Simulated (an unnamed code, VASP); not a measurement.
**MgSc (Mg-Sc stack, (111) layers) in two plane-wave programs**

One calculation is typed for both programs; each brings its own data sets. How far apart do they land? Of the first pair: The structure shown is the end of the unnamed-code relaxation below.

Method: plane waves, with VASP 6.6.1 beside it; LDA, in the unnamed code.

### Step 1. The starting structure

The cell holds 2 atoms: 1 Mg and 1 Sc. Its edges and angles: a = 3.081 Å, b = 3.081 Å, c = 29.162 Å, α = 90.0°, β = 90.0°, γ = 120.0°. It derives from MgSc. Vacuum lies along c.

Structure file:

```cif
data_structure
_symmetry_space_group_name_H-M 'P 1'
_symmetry_Int_Tables_number 1
_cell_length_a 3.0815
_cell_length_b 3.0815
_cell_length_c 29.1618
_cell_angle_alpha 90.000
_cell_angle_beta 90.000
_cell_angle_gamma 120.000
_cell_volume 239.81
loop_
_atom_site_label
_atom_site_type_symbol
_atom_site_fract_x
_atom_site_fract_y
_atom_site_fract_z
_atom_site_occupancy
Mg1 Mg 0.00000 0.00000 0.19060 1
Sc2 Sc 0.33333 0.66667 0.27854 1
```

### Step 2. The unnamed code: relaxation, LDA

The unnamed code runs on its PAW soft_1 files.

This run makes the geometry at which the two programs are then compared.

input.yaml reads:

```yaml
crystal:
  lattice:
    - [3.0816637189, 0.0, 0.0]
    - [-1.5408318595, 2.6687990665, 0.0]
    - [0.0, 0.0, 29.1618382056]
  atoms:
    - { symbol: Mg, position: [0.0, 0.0, 0.1905689117] }
    - { symbol: Sc, position: [0.3333333333, 0.6666666667, 0.278568867] }
  periodic: [true, true, false]
kpoints:
  mp_grid: { grid: [12, 12, 1] }
hamiltonian:
  xc: lda
  pseudopotentials: { kind: paw, paw: { folder: soft_1 }, xc_functional: pbe }
scf:
  occupations: { method: methfessel_paxton, width: 0.2 }
output:
  forces: true
  stress: true
  eigenvalues: true
relax:
  adjacent_minimum: "off"
  f_tol: 0.001
  max_steps: 60
  cell: { stress_2d_tol: 0.002 }
```

Command:

```bash
$ dft run input.yaml --threads 4 --pin off --max-ram 12288MiB --backend cpu --events-out ev --progress --plain --runs-dir out
```

Numbers of over 12 decimals in the logs are rounded to 6 here.

Log:

```text
Engine: dft, aarch64-unknown-linux-gnu
Pseudopotentials: kind: paw
Pseudopotential: Mg, paw, valence charge 10, recommended cutoff 420 eV (normal), soft_1/Mg.paw
Pseudopotential: Sc, paw, valence charge 11, recommended cutoff 420 eV (normal), soft_1/Sc.paw
Functional definition: SPW92
  exchange = slater_x
  correlation = pw_c
Crystal: 2 atoms, lattice volume = 239.837 Å³
Basis set: ecut = 420 eV, 4669 PW (Γ)
Bands: 15, of which v1, the nominal top of the filled ones, is band 11 counted from 1 (10 counted from 0)
Symmetry: 6 space group operations
Space group: P3m1 (ITA 156), of the structure as read, at distance tolerance 6.2e-5 Å
k-points: 19 of 144 (time reversal used)
Non-local potential: Mg, projectors of the file, l = 0: 3, l = 1: 2, l = 2: 1
Non-local potential: Sc, projectors of the file, l = 0: 3, l = 1: 2, l = 2: 3, l = 3: 1
PAW form: soft (Blöchl's): semilocal exchange-correlation on the pseudo side does not see the compensation charge
PAW frozen core: Mg, regenerated for the run's functional, and the local potential with it (the file was generated under x = pbe(κ = 0.804, μ = 0.219515), c = pbe(β = 0.066725))
PAW frozen core: Sc, regenerated for the run's functional, and the local potential with it (the file was generated under x = pbe(κ = 0.804, μ = 0.219515), c = pbe(β = 0.066725))
PAW one-centre angular grid: Mg, 110 points (default); XC on 64 Gauss nodes
PAW one-centre angular grid: Sc, 590 points (default); XC on 64 Gauss nodes
Initial density: superposition of atomic densities (neutral atoms: chi_scale 0, normalization atom)
Initial wavefunctions: pseudopotential atomic-orbital guess
Functional: x = slater, c = lda
SCF iter   1: F=—  HF=-3990.667781 eV  |F-HF|=—  |Δ(HF+E_count)|=         —  Δρ=2.28e-2  dr2=1.28e1  ethr=3.10e-3  ⟨swp⟩=12.3  Hψ=2296  notcnv=0
preconditioner: auto → LDOS  [metal: Δε(μ)=0.049 eV  Ē_g=3.491 eV  σ=0.200 eV  W_gap=0.20  n_scr=16 (ndim 8)  ℏωp=5.4 eV  f_vac=0.726  D(μ)=3.86/eV (n_scr^D=14)  β→1.0]
SCF iter   2: F=—  HF=-3989.597093 eV  |F-HF|=—  |Δ(HF+E_count)|=    1.07e0  S|Δr|=    0.00e0  Δρ=1.60e-2  dr2=2.94e0  ethr=3.10e-3  ⟨swp⟩=3.4  Hψ=746  notcnv=0
SCF iter   3: F=—  HF=-3989.332457 eV  |F-HF|=—  |Δ(HF+E_count)|=   2.65e-1  S|Δr|=    0.00e0  Δρ=3.20e-3  dr2=1.24e-1  ethr=3.10e-3  ⟨swp⟩=3.8  Hψ=744  notcnv=0
SCF iter   4: F=—  HF=-3989.323020 eV  |F-HF|=—  |Δ(HF+E_count)|=   9.44e-3  S|Δr|=    0.00e0  Δρ=1.63e-3  dr2=2.42e-2  ethr=5.92e-4  ⟨swp⟩=2.1  Hψ=435  notcnv=0
SCF iter   5: F=—  HF=-3989.320360 eV  |F-HF|=—  |Δ(HF+E_count)|=   2.66e-3  S|Δr|=    0.00e0  Δρ=5.24e-4  dr2=1.99e-3  ethr=1.15e-4  ⟨swp⟩=2.3  Hψ=408  notcnv=0
SCF iter   6: F=—  HF=-3989.320303 eV  |F-HF|=—  |Δ(HF+E_count)|=   5.71e-5  S|Δr|=    0.00e0  Δρ=3.60e-4  dr2=6.76e-4  ethr=9.50e-6  ⟨swp⟩=2.7  Hψ=435  notcnv=0
SCF iter   7: F=—  HF=-3989.320205 eV  |F-HF|=—  |Δ(HF+E_count)|=   9.87e-5  S|Δr|=    0.00e0  Δρ=1.08e-4  dr2=9.89e-5  ethr=3.22e-6  ⟨swp⟩=2.2  Hψ=385  notcnv=0
SCF iter   8: F=—  HF=-3989.320212 eV  |F-HF|=—  |Δ(HF+E_count)|=   7.89e-6  S|Δr|=    0.00e0  Δρ=3.77e-5  dr2=1.80e-5  ethr=4.71e-7  ⟨swp⟩=2.5  Hψ=378  notcnv=0
SCF iter   9: F=—  HF=-3989.320218 eV  |F-HF|=—  |Δ(HF+E_count)|=   5.13e-6  S|Δr|=    0.00e0  Δρ=1.54e-5  dr2=1.14e-6  ethr=8.55e-8  ⟨swp⟩=1.9  Hψ=332  notcnv=0
SCF iter  10: F=—  HF=-3989.320218 eV  |F-HF|=—  |Δ(HF+E_count)|=   4.79e-7  S|Δr|=    0.00e0  Δρ=4.27e-6  dr2=1.37e-7  ethr=5.44e-9  ⟨swp⟩=3.0  Hψ=475  notcnv=0
SCF iter  11: F=-3989.320218 eV  HF=-3989.320218 eV  |F-HF|=2.44e-8  |Δ(HF+E_count)|=   1.80e-7  S|Δr|=    0.00e0  Δρ=1.79e-6  dr2=1.75e-8  ethr=4.76e-10  ⟨swp⟩=10.2  Hψ=1596  notcnv=0
SCF 1 converged in 11 iterations: F = -3989.320218 eV  dr2 = 1.75e-8
  greatest PAW one-centre occupation: 1.000 electrons in one spin orbital (limit 2), on the Mg atom at site 0 (counted from 0), in its partial waves of l = 1
relax step   1: F+E_penalty+E_count = -3989.32021824 eV  Δ(F+E_penalty+E_count) = +0.000e0 eV  max|allowed force component| = 2.975e-3 eV/Å  Δτ_max = 0.0000 Å  P = -0.010 N/m  Ω = 239.837 Å³  fix = [c, alpha, beta]  reactions: c -0.000 N/m  (11 SCF iters, dr2 threshold 1.00e-7 eV, accepted)
[...]
relax step   2: F+E_penalty+E_count = -3989.32022074 eV  Δ(F+E_penalty+E_count) = -2.494e-6 eV  max|allowed force component| = 6.700e-4 eV/Å  Δτ_max = 0.0009 Å  P = -0.000 N/m  Ω = 239.810 Å³  energy of the carried Pulay correction = +2.465e-7 eV  fix = [c, alpha, beta]  reactions: c -0.000 N/m  (9 SCF iters, dr2 threshold 5.53e-10 eV, accepted)
[...]
relax step   3: F+E_penalty+E_count = -3989.32022059 eV  Δ(F+E_penalty+E_count) = +1.493e-7 eV  max|allowed force component| = 6.694e-4 eV/Å  Δτ_max = 0.0000 Å  P = -0.000 N/m  Ω = 239.810 Å³  fix = [c, alpha, beta]  reactions: c -0.000 N/m  stress off target by 7.69e-6 N/m on what of the cell is left free  SCF on the basis re-selected at this cell (its energy is not comparable with the rows above)  (10 SCF iters)
basis re-selected at this cell: Δ(F+E_penalty+E_count) = +1.493e-7 eV, ΔP = -0.000 N/m vs the last step (what re-selecting the basis moved, of the pressure what is left beyond the Pulay correction that the steps carried, after the strain that the cell walked since its last selection, with what the two solves' SCF thresholds leave and, on support functions, any second-order correction that the steps lacked; it is no m [...]
SCF converged after 10 iterations
Stability not checked: this state was not tested for a lower state beside it, because cold or Methfessel-Paxton smearing, or corrected tetrahedra, fill the levels in a way that the test cannot read (fill_not_monotonic; see scf.lower_state_search)
Free energy (F): -3989.320221 eV
Harris-Foulkes:  -3989.320221 eV  (|F-HF|=1.82e-11)
Internal energy: -3989.303430 eV  (E = F + TS)
E sigma→0 (E₀):  -3989.316023 eV
Entropy (-TS):   -0.016791 eV (-8.395 meV/atom)
Fermi energy:    -4.080777 eV
--- Per-component energies (eV) ---
  E_band       = -766.399758
  E_kinetic    = 276.879682
  E_local      = -30327.222584  (includes V_loc(G=0)·N_el)
  E_nonlocal   = 343.724757
  E_hartree    = 14648.102907
  E_xc         = -109.409578
  E_vxc        = -136.843457  (∫ρ·V_xc dr)
  E_paw        = -1225.379130  (= ΣΔE_a)
  E_vpaw       = -219.143880  (= ΣTr[D̂ρ^β])
  E_aug_tail   = -0.000106  (compensation charges beyond the density's cutoff)
  E_ewald      = 12403.545219
  E_core_change = 0.455402  (= ΣΔE_core)
  E_smearing   = -0.016791  (= −TS)
  E_closure    = -0.000000  (closes the sum)
  Σ components = -3989.320221   (vs F -3989.320221, Δ=0.00e0)
--- Forces (eV/Å), atoms counted from 1 ---
  atom   1  Mg     0.00000000     0.00000000    -0.00066298
  atom   2  Sc     0.00000000    -0.00000000     0.00067586
  max |Σ_I F_I| component: 1.29e-5 eV/Å
--- 2D stress c σ (N/m, compression-positive) ---
       -0.000008      -0.000000      -0.000000
       -0.000000      -0.000008      -0.000000
       -0.000000      -0.000000      -0.000000
  P = ½ c Tr σ = -0.0000 N/m
--- Band table (eV; the first three rows and the last of 19) ---
  k-point 0: bands = [... 7 lower, -31.8070, -9.7501, -7.3519, -4.4553, -3.9724, -2.5225, -2.5225, -1.0281]
  k-point 1: bands = [... 7 lower, -31.8154, -9.5990, -7.1780, -4.3880, -3.8850, -2.6755, -2.3885, -1.1859]
  k-point 2: bands = [... 7 lower, -31.8380, -9.1551, -6.6799, -4.2342, -3.6430, -3.0278, -2.0033, -1.3269]
  k-point 18: bands = [... 7 lower, -32.1448, -4.4088, -4.4012, -3.6841, -3.5701, -3.5104, -1.6193, -1.1469]
--- Relaxed structure (2 steps of the walk, 2 accepted, 1 SCFs on fresh bases) ---
  F+E_penalty+E_count = -3989.32022059 eV   max|allowed force component| = 6.694e-4 eV/Å   (the final SCF, on the basis selected at the relaxed cell)
  cell:  # Å, volume = 239.8102 Å³
    - [3.081492, 2.8865865547397356e-11, 0]
    - [-1.540746, 2.668650, 0]
    - [0, 0, 29.1618382056]
  atoms:
    - { symbol: Mg, position: [0, -2.7755575615628914e-17, 0.190598] }
    - { symbol: Sc, position: [0.333333, 0.666667, 0.278540] }
```

The job ended after 8.3 s (4 threads of Arm Neoverse V1, shared host; peak memory 0.48 GiB).

### Step 3. VASP: single point, LDA, relaxed cell, pair 1

The same cell, functional (in two slightly different forms), mesh and smearing now go to VASP, with its own data sets.

Lines of VASP's logs that name or quote its potential files are left out.

INCAR reads:

```
SYSTEM = MgSc
PREC = Accurate
ENCUT = 520
EDIFF = 1E-06
NELM = 120
ISMEAR = 1
SIGMA = 0.2
LREAL = .FALSE.
ALGO = Normal
GGA = CA
NBANDS = 12
LASPH = .TRUE.
LORBIT = 11
LWAVE = .FALSE.
LCHARG = .FALSE.
ISIF = 2
LDIPOL = .TRUE.
IDIPOL = 3
DIPOL = 0.5 0.5 0.235
LVHAR = .TRUE.
GGA_COMPAT = .FALSE.
NELMDL = -8
KPAR = 2
```

POSCAR reads:

```
MgSc
1.0
    3.0814921465      0.0000000000      0.0000000000
   -1.5407460733      2.6686504804      0.0000000000
    0.0000000000      0.0000000000     29.1618382056
Mg Sc
1 1
Direct
    0.0000000000      0.0000000000      0.1905982411
    0.3333333333      0.6666666667      0.2785395376
```

KPOINTS reads:

```
Automatic mesh
0
Gamma
12 12 1
0 0 0
```

Potentials, in the order of the species: Mg and Sc_sv (LDA family, release 64).

Command:

```bash
$ mpirun -np 2 vasp_std
```

Log:

```text
[banner, memory and clock lines left out]
running    2 mpi-ranks, on    1 nodes
 distrk:  each k-point on    1 cores,    2 groups
 distr:  one band on    1 cores,    1 groups

 POSCAR found type information on POSCAR MgSc
 POSCAR found :  2 types and       2 ions
 LDA part: xc-table for (Slater(with rela. corr.)+CA(PZ))
 , standard interpolation
 POSCAR, INCAR and KPOINTS ok, starting setup
 FFT: planning ... GRIDC
 FFT: planning ... GRID_SOFT
 FFT: planning ... GRID
 WAVECAR not read
 entering main loop
       N       E                     dE             d eps       ncg     rms          rms(c)
DAV:   1     0.105164709320E+03    0.10516E+03   -0.56518E+03   656   0.715E+02
DAV:   2    -0.493828407776E+01   -0.11010E+03   -0.10720E+03   600   0.260E+02
DAV:   3    -0.811049997886E+01   -0.31722E+01   -0.30106E+01   740   0.524E+01
DAV:   4    -0.822507778199E+01   -0.11458E+00   -0.10823E+00   660   0.620E+00
DAV:   5    -0.822857961569E+01   -0.35018E-02   -0.34785E-02   744   0.144E+00
DAV:   6    -0.822866488981E+01   -0.85274E-04   -0.85173E-04   664   0.156E-01
DAV:   7    -0.822866620138E+01   -0.13116E-05   -0.13116E-05   712   0.239E-02
DAV:   8    -0.822866622868E+01   -0.27303E-07   -0.27300E-07   556   0.259E-03    0.557E+00
DAV:   9    -0.746936933683E+01    0.75930E+00   -0.34576E+00   756   0.171E+01    0.183E+00
DAV:  10    -0.771328777246E+01   -0.24392E+00   -0.54222E+00   692   0.939E+00    0.213E+00
DAV:  11    -0.727342896645E+01    0.43986E+00   -0.21716E+00   772   0.799E+00    0.546E-01
DAV:  12    -0.726627480215E+01    0.71542E-02   -0.12473E-01   680   0.131E+00    0.347E-01
DAV:  13    -0.726115243934E+01    0.51224E-02   -0.90273E-03   620   0.915E-01    0.105E-01
DAV:  14    -0.726086724175E+01    0.28520E-03   -0.20501E-03   752   0.232E-01    0.376E-02
[...]
DAV:  19    -0.726172472765E+01   -0.97849E-04   -0.11682E-05   652   0.192E-02    0.246E-03
DAV:  20    -0.726178538710E+01   -0.60659E-04   -0.84506E-06   516   0.112E-02    0.134E-03
DAV:  21    -0.726179963057E+01   -0.14243E-04   -0.44030E-06   544   0.595E-03    0.143E-03
DAV:  22    -0.726181351594E+01   -0.13885E-04   -0.22243E-06   432   0.412E-03    0.426E-04
DAV:  23    -0.726181736811E+01   -0.38522E-05   -0.11090E-07   376   0.193E-03    0.265E-04
DAV:  24    -0.726182091574E+01   -0.35476E-05   -0.15167E-07   352   0.137E-03    0.172E-04
DAV:  25    -0.726182259728E+01   -0.16815E-05   -0.57218E-08   324   0.138E-03    0.254E-04
DAV:  26    -0.726182352765E+01   -0.93037E-06   -0.44489E-08   328   0.100E-03
   1 F= -.72618235E+01 E0= -.72561914E+01  d E =-.168965E-01
```

Hardware: 2 MPI ranks of Intel Xeon Platinum 8259CL at 2.50GHz (Skylake/Cascade Lake), shared host.

Parts of OUTCAR (step 3):

```text
ion  position               nearest neighbor table
   1  0.000  0.000  0.191-   2 3.12   2 3.12   2 3.12
   2  0.333  0.667  0.279-   1 3.12   1 3.12   1 3.12

  LATTYP: Found a hexagonal cell.
 ALAT       =     3.0814921465
 C/A-ratio  =     9.4635445489

 Subroutine GETGRP returns: Found  6 space group operations
 (whereof  6 operations were pure point group operations)

The static configuration has the point symmetry C_3v.

 Found     19 irreducible k-points:

   k-points           NKPTS =     19   k-points in BZ     NKDIM =     19   number of bands    NBANDS=     12

   dimension x,y,z NGX =    24 NGY =   24 NGZ =  224
   dimension x,y,z NGXF=    48 NGYF=   48 NGZF=  448

   ENCUT  =  520.0 eV  38.22 Ry    6.18 a.u.   5.73  5.73 54.22*2*pi/ulx,y,z

   NELECT =      13.0000    total number of electrons

 k-points in reciprocal lattice and weights: Automatic mesh
   0.00000000  0.00000000  0.00000000       0.007
   0.08333333  0.00000000  0.00000000       0.042
   0.16666667 -0.00000000  0.00000000       0.042
   0.25000000  0.00000000  0.00000000       0.042
   0.33333333 -0.00000000  0.00000000       0.042
   0.41666667  0.00000000  0.00000000       0.042
   0.50000000  0.00000000  0.00000000       0.021
   0.08333333  0.08333333  0.00000000       0.042
   0.16666667  0.08333333  0.00000000       0.083
[...]
0.33333333  0.25000000  0.00000000       0.083
   0.33333333  0.33333333  0.00000000       0.014

 dipolmoment           0.000000      0.000000     -0.006533 electrons x Angstroem

 average (electrostatic) potential at core
       1 -44.2445       2 -53.5036

 E-fermi :  -2.6117

 k-point     1 :       0.0000    0.0000    0.0000
  band No.  band energies     occupation
    ...
      3     -30.2996      2.00000
      4     -30.2996      2.00000
      5      -8.2801      2.00000
      6      -5.8818      2.00000
      7      -2.9841      2.02431
      8      -2.5048      0.22324
      9      -1.0515     -0.00000
     10      -1.0515     -0.00000
     11       0.4403     -0.00000
     12       0.4404     -0.00000

 k-point     2 :       0.0833    0.0000    0.0000
  band No.  band energies     occupation
    ...
      3     -30.3368      2.00000
      4     -30.3080      2.00000
      5      -8.1290      2.00000
      6      -5.7074      2.00000
      7      -2.9169      2.05296
      8      -2.4175     -0.04372
      9      -1.2040     -0.00000
     10      -0.9170     -0.00000
     11       0.2845     -0.00000
     12       0.3978     -0.00000

 k-point     3 :       0.1667   -0.0000    0.0000
  band No.  band energies     occupation
    ...
      3     -30.4374      2.00000
      4     -30.3307      2.00000
      5      -7.6854      2.00000
      6      -5.2081      2.00000
      7      -2.7635      1.95768
      8      -2.1755     -0.00854
      9      -1.5554     -0.00000
     10      -0.5304     -0.00000
     11       0.1442     -0.00000
     12       0.2841     -0.00000

  Total       -0.0542213     -0.0542213     -0.0518133      0.0000000      0.0000000      0.0000000
  in kB       -0.3622534     -0.3622534     -0.3461655      0.0000000      0.0000000      0.0000000
  external PRESSURE =      -0.3568908 kB  Pullay stress =       0.0000000 kB

  energy-cutoff  :      520.00
  volume of cell :      239.81
      direct lattice vectors                 reciprocal lattice vectors
     3.081492147  0.000000000  0.000000000     0.324518108  0.187360617  0.000000000
    -1.540746073  2.668650480  0.000000000     0.000000000  0.374721234  0.000000000
     0.000000000  0.000000000 29.161838206     0.000000000  0.000000000  0.034291391

 POSITION                                       TOTAL-FORCE (eV/Angst)
 -----------------------------------------------------------------------------------
      0.00000      0.00000      5.55820        -0.000000     -0.000000      0.017058
     -0.00000      1.77910      8.12272         0.000000      0.000000     -0.017058
 -----------------------------------------------------------------------------------
    total drift:                                0.000000     -0.000000     -0.000487

  FREE ENERGIE OF THE ION-ELECTRON SYSTEM (eV)
  ---------------------------------------------------
  free  energy   TOTEN  =        -7.2618235277 eV

  energy  without entropy=       -7.2449270723  energy(sigma->0) =       -7.25619138

 vacuum level on the upper side and lower side of the slab         1.407         1.552

 total charge
# of ion       s       p       d       tot
------------------------------------------
    1        0.237   0.133   0.010   0.380
    2        2.303   6.077   1.098   9.478
--------------------------------------------------
tot          2.540   6.210   1.109   9.859

[... 3 further parts left out ...]
```

The run ends at a pressure of -0.04 GPa, with forces up to 0.017 eV/Å.

### Step 4. Comparison

Known differences besides the potentials themselves: the two LDA forms differ slightly; the unnamed code cuts the interaction across the vacuum, VASP repeats the sheet with a dipole correction (LDIPOL); the data sets hold 21 valence electrons in the unnamed code (on its PAW soft_1 files) and 13 in VASP; the cutoff is 420 eV in the unnamed code and 520 eV in VASP; VASP's log shows a relativistic correction to its local exchange, the unnamed code's none. Total energies have different zeros and are not compared.

The largest component of a force difference here is 18 meV/Å. Where the cell holds vacuum, a pressure given here is an average over it and none of the material.

### Step 5. The unnamed code: relaxation, LDA

The two programs are compared at the cell with which this relaxation starts, whose forces are those of its first step.

The structure compared here is the start of the unnamed-code relaxation; VASP solves that cell, so the two are compared at the walk's first step.

input.yaml, the sections that differ from step 2:

```yaml
crystal:
  lattice:
    - [3.28344, 0.0, 0.0]
    - [-1.64172, 2.84354, 0.0]
    - [0.0, 0.0, 13.68092]
  atoms:
    - { symbol: Mg, position: [0.0, 0.0, 0.40201978] }
    - { symbol: Sc, position: [0.33333333, 0.66666667, 0.59798022] }
  periodic: [true, true, false]
scf:
  occupations: { method: gaussian, width: 0.1 }
relax:
  adjacent_minimum: "off"
  f_tol: 0.005
  max_steps: 80
  cell: { stress_2d_tol: 0.02 }
# kpoints, hamiltonian, output: as in step 2
```

Command:

```bash
$ dft run input.yaml --threads 4 --pin off --max-ram 12288MiB --backend cpu --events-out ev --progress --plain --runs-dir out
```

Log:

```text
[...]
k-point 18: bands = [... 7 lower, -32.1485, -4.4107, -4.4043, -3.6867, -3.5733, -3.5138, -1.6248, -1.1519]
--- Relaxed structure (5 steps of the walk, 5 accepted, 1 SCFs on fresh bases) ---
[...]
cell:  # Å, volume = 239.8369 Å³
    - [3.081664, 0, 0]
    - [-1.540832, 2.668799, 0]
    - [0, 0, 29.161838]
  atoms:
    - { symbol: Mg, position: [-1.8503717008154228e-17, 4.6259292623783144e-17, 0.190569] }
    - { symbol: Sc, position: [0.333333, 0.666667, 0.278569] }
[key lines of the parts left out:]
SCF converged after 9 iterations
Free energy (F): -3989.327410 eV
Fermi energy:    -4.084933 eV
P = ½ c Tr σ = -0.0078 N/m
```

Run time: 16 s. Hardware: 4 threads of Arm Neoverse V1, shared host; peak memory 0.51 GiB.

[end of part 1 of 2]

[Lines on the potential files, build, host, timing and source positions are cut from VASP's logs without a mark.]

[Logs are printed without paths, hosts, clocks, repeated set-up lines and the standing remarks that a program may print on its own settings, such as how far it seeks lower states.]

[Hosts, paths, dates, database ids (printed as entryN), source tags and the programs' standing remarks are cut or masked in the printed files.]

[VASP runs that did not converge can be left out without a line of their own.]
